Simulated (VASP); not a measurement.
A 63-atom supercell of BN (zinc blende) holds Si on the B site with a neighbouring N vacancy in charge state +1. It is relaxed twice with PBE, and each geometry then gets a single HSE06 run at fixed atoms, with the total moment held at 1 and at 3 μB. Calculation: HSE06 screened hybrid, VASP's PBE PAW potentials (set 64) (plane waves; VASP). Settings: PREC = Normal, LREAL = Auto, ISYM = 0, NELECT = 251.0, EDIFF = 1E-5, 400 eV cut-off, 1×1×1 Γ-centred mesh, Gaussian smearing of 0.050 eV, potentials B N Si.

The cell is charged, with a uniform compensating background. The supercell is sampled at Γ alone, which is coarse: total energies, pressure and levels can be off, energies of defects by several tenths of an eV.

Question: Which spin state lies lower, and by how much?

Answer: The state with 1 μB lies lower, by 3.22 eV.

The cell is a supercell with a defect, built from BN (zinc blende). The cell's shape comes from a PBE relaxation.
